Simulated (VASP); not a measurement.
These are LDA (Ceperley-Alder, Perdew-Zunger), VASP's LDA PAW potentials (set 64) (plane waves; VASP) values and carry that method's errors.

Input for VASP

**INCAR**
```
# general
SYSTEM  = CsPbI3
PREC    = Accurate
ENCUT   = 520
LREAL   = .FALSE.
LASPH   = .TRUE.

# electronic loop
EDIFF   = 1E-6
NELM    = 100
ALGO    = Normal
LMAXMIX = 4

# smearing
ISMEAR  = 0
SIGMA   = 0.05

# ions
IBRION  = 2
NSW     = 60
ISIF    = 3
EDIFFG  = -0.02

# output
LWAVE   = .FALSE.
LCHARG  = .FALSE.
```

### POSCAR
```
CsPbI3
1
    6.1529397575     0.0000000000     0.0000000000
    0.0000000000     6.1529397575     0.0000000000
   -0.0000000000    -0.0000000000     6.1529397575
Cs Pb I
1 1 3
Direct
  0.0000000000   0.0000000000   0.0000000000
  0.5000000000   0.5000000000   0.5000000000
  0.5000000000   0.0000000000   0.5000000000
  0.0000000000   0.5000000000   0.5000000000
  0.5000000000   0.5000000000   0.0000000000
```

### KPOINTS
```
Automatic mesh
0
Gamma
4 4 4
0 0 0
```

POTCAR, in this order: Cs_sv Pb_d I (LDA.64 set). Program: vasp_std.

Unless said otherwise, spin-orbit coupling is left out, though it shifts the bands of the heavy elements here.

Question: Estimate the energy per atom (σ→0), band gap (on the k-mesh).

Answer: 
```json
{
 "energy per atom (σ→0)": "-3.198 eV/atom",
 "band gap (on the k-mesh)": "0.98 eV"
}
```

OSZICAR:
```
...
DAV:   7    -0.159925077356E+02    0.41355E-01   -0.29176E-01   728   0.278E+00    0.944E-01
DAV:   8    -0.159909630804E+02    0.15447E-02   -0.40092E-02   602   0.166E+00    0.216E-01
DAV:   9    -0.159907009396E+02    0.26214E-03   -0.48807E-03   748   0.630E-01    0.728E-02
DAV:  10    -0.159905635825E+02    0.13736E-03   -0.64684E-04   634   0.211E-01    0.323E-02
DAV:  11    -0.159905671968E+02   -0.36143E-05   -0.13495E-04   668   0.731E-02    0.315E-02
DAV:  12    -0.159905658646E+02    0.13322E-05   -0.94523E-06   642   0.171E-02    0.194E-02
DAV:  13    -0.159905651927E+02    0.67191E-06   -0.10366E-06   408   0.760E-03
   1 F= -.15990565E+02 E0= -.15990565E+02  d E =-.159906E+02
```

The compound is CsPbI3 in the cubic perovskite structure, the ideal cubic form; the compound distorts at low or room temperature. It was relaxed first, which changed the volume by -6 %. The start is the result of an earlier pass.
